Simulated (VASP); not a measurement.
Input:

```
CELL_PARAMETERS angstrom
      0.00000     3.23122     3.23122
      3.23122     0.00000     3.23122
      3.23122     3.23122     0.00000
ATOMIC_POSITIONS crystal
  Mg 0.25000 0.25000 0.25000
  Mg 0.75000 0.75000 0.75000
  Si 0.00000 0.00000 0.00000
```

Calculation: rev-vdW-DF2, VASP's PBE PAW potentials (set 64) (plane waves; VASP 6.6.1). Run with 520 eV cut-off, 6×6×6 Γ-centred mesh, Gaussian smearing of 0.050 eV, potentials Mg Si.

Q: Give the stress tensor in GPa (positive for a compressed cell).

A: 
```
-2.91   0.00   0.00
 0.00  -2.91   0.00
 0.00   0.00  -2.91
```
The pressure is its mean diagonal, -2.91 GPa.

The compound is Mg2Si in the antifluorite structure. This cell is one point of a volume scan, at 1.06 of the reference volume.
